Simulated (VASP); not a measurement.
A convergence study with VASP on Rh (fcc): one setting is varied, all else stays as given below, so the limit is that of these other settings. Each run relaxes cell and ions from the cell shown.

```xyz
1
Lattice="0.0000 1.9000 1.9000 1.9000 0.0000 1.9000 1.9000 1.9000 0.0000" Properties=species:S:1:pos:R:3 pbc="T T T"
Rh     0.0000     0.0000     0.0000
```

The numbers are results of PBE GGA, VASP's PBE PAW potentials (set 64) (plane waves; VASP), not measurements. The tightest run used: 550 eV cut-off, 21×21×21 Γ-centred mesh, first-order Methfessel-Paxton smearing of 0.10 eV, potentials Rh_pv.

```json
[
 {"setting": "2×2×2 mesh", "relaxed volume (Å³/atom)": "18.824", "E (eV/atom)": "-4.1618", "irreducible k-points": "3"},
 {"setting": "3×3×3 mesh", "relaxed volume (Å³/atom)": "15.314", "E (eV/atom)": "-5.9402", "irreducible k-points": "4"},
 {"setting": "4×4×4 mesh", "relaxed volume (Å³/atom)": "13.683", "E (eV/atom)": "-7.6915", "irreducible k-points": "8"},
 {"setting": "5×5×5 mesh", "relaxed volume (Å³/atom)": "14.169", "E (eV/atom)": "-7.1140", "irreducible k-points": "10"},
 {"setting": "6×6×6 mesh", "relaxed volume (Å³/atom)": "14.116", "E (eV/atom)": "-7.1772", "irreducible k-points": "16"},
 {"setting": "7×7×7 mesh", "relaxed volume (Å³/atom)": "13.968", "E (eV/atom)": "-7.3172", "irreducible k-points": "20"},
 {"setting": "8×8×8 mesh", "relaxed volume (Å³/atom)": "14.081", "E (eV/atom)": "-7.2272", "irreducible k-points": "29"},
 {"setting": "9×9×9 mesh", "relaxed volume (Å³/atom)": "14.042", "E (eV/atom)": "-7.2499", "irreducible k-points": "35"},
 {"setting": "10×10×10 mesh", "relaxed volume (Å³/atom)": "14.041", "E (eV/atom)": "-7.2659", "irreducible k-points": "47"}
]
```

Question: These are the cheaper rows. Estimate the results at 21×21×21 mesh, and how far the last row shown lies from them.

Answer: 
```json
[
 {"quantity": "relaxed volume (Å³/atom)", "tightest run": "14.037", "last row shown is off by": "0.004"},
 {"quantity": "E (eV/atom)", "tightest run": "-7.2582", "last row shown is off by": "-0.0077"}
]
```

Left out are rungs that failed or repeat a setting and relaxations that didn't move; long series are thinned to 24 rows.

The compound is Rh in the fcc structure.
